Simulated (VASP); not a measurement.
OSZICAR of a VASP run on ZrO$_{2}$ (fluorite):

OSZICAR:
```
       N       E                     dE             d eps       ncg     rms          rms(c)
DAV:   1     0.279834864031E+03    0.27983E+03   -0.19200E+04   640   0.244E+03
DAV:   2     0.473251255173E+02   -0.23251E+03   -0.22918E+03   832   0.442E+02
DAV:   3     0.328266463455E+02   -0.14498E+02   -0.14475E+02   832   0.120E+02
DAV:   4     0.325201353284E+02   -0.30651E+00   -0.30647E+00   936   0.177E+01
DAV:   5     0.325154667714E+02   -0.46686E-02   -0.46685E-02   848   0.162E+00    0.432E+01
DAV:   6    -0.439380921200E+02   -0.76454E+02   -0.30029E+02   640   0.227E+02    0.134E+01
DAV:   7    -0.421432232265E+02    0.17949E+01   -0.14598E+01   824   0.385E+01    0.644E+00
DAV:   8    -0.419088211617E+02    0.23440E+00   -0.12728E+00   904   0.828E+00    0.357E+00
DAV:   9    -0.418368960502E+02    0.71925E-01   -0.12400E+00  1016   0.834E+00    0.162E+00
DAV:  10    -0.419285633713E+02   -0.91667E-01   -0.13773E-01   920   0.435E+00    0.968E-01
DAV:  11    -0.419424400582E+02   -0.13877E-01   -0.32991E-02   736   0.196E+00    0.582E-01
DAV:  12    -0.419467410812E+02   -0.43010E-02   -0.52075E-02   824   0.196E+00    0.165E-01
DAV:  13    -0.419613114401E+02   -0.14570E-01   -0.11572E-02   704   0.108E+00    0.971E-02
DAV:  14    -0.419620650529E+02   -0.75361E-03   -0.11689E-03   760   0.306E-01    0.317E-02
DAV:  15    -0.419622579655E+02   -0.19291E-03   -0.20631E-04   712   0.146E-01    0.186E-02
DAV:  16    -0.419622657290E+02   -0.77635E-05   -0.26691E-05   944   0.496E-02    0.861E-03
DAV:  17    -0.419622667533E+02   -0.10243E-05   -0.77802E-06   720   0.270E-02    0.156E-03
DAV:  18    -0.419622698374E+02   -0.30841E-05   -0.10286E-06   592   0.123E-02    0.249E-03
DAV:  19    -0.419622692832E+02    0.55420E-06   -0.70585E-07   408   0.751E-03
   1 F= -.41962269E+02 E0= -.41962269E+02  d E =-.419623E+02
```

### Question
Which electronic solver shows in the log?

### Answer
It is blocked Davidson (ALGO = Normal, or the opening steps of other solvers). The INCAR had ALGO = Normal.

### Question
Can the final energy be trusted as converged?

### Answer
The run converged. It stopped with EDIFF = 1E-6, NELM = 100, NSW = 60 and EDIFFG = -0.02 after 1 ionic step (TPSS meta-GGA, plane waves, VASP's PBE PAW potentials (set 64)).

The compound is ZrO2 in the fluorite structure, the high-temperature cubic form, which is unstable at 0 K; the monoclinic form is the stable one. It was relaxed first. The start is the result of an earlier pass.
